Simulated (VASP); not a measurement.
A convergence study with VASP on BaHfO3 (cubic perovskite): one setting is varied, all else stays as given below, so the limit is that of these other settings. ε∞ is the independent-particle value.

```yaml
crystal:
  lattice:
    - [4.17000, 0.00000, 0.00000]
    - [0.00000, 4.17000, 0.00000]
    - [0.00000, 0.00000, 4.17000]
  atoms:
    - { symbol: Ba, position: [0.00000, 0.00000, 0.00000] }
    - { symbol: Hf, position: [0.50000, 0.50000, 0.50000] }
    - { symbol: O, position: [0.50000, 0.00000, 0.50000] }
    - { symbol: O, position: [0.00000, 0.50000, 0.50000] }
    - { symbol: O, position: [0.50000, 0.50000, 0.00000] }
```

Level of theory: PBE GGA, VASP's PBE PAW potentials (set 64) (plane waves; VASP 6.6.1). The tightest run used: 700 eV cut-off, 4×4×4 Γ-centred mesh, Gaussian smearing of 0.050 eV, potentials Ba_sv Hf_pv O.

```
setting      mean ε∞  bands
-----------  -------  -----
NBANDS = 20     1.71     20
NBANDS = 21     2.18     21
NBANDS = 23     2.91     23
NBANDS = 27     3.86     27
```

Problem. These are the cheaper rows. Estimate the results at NBANDS = 147, and how far the last row shown lies from them.

Solution. 
```tsv
quantity	tightest run	last row shown is off by
mean ε∞	4.86	-0.99
```

The compound is BaHfO3 in the cubic perovskite structure. The cell was not relaxed at this level.
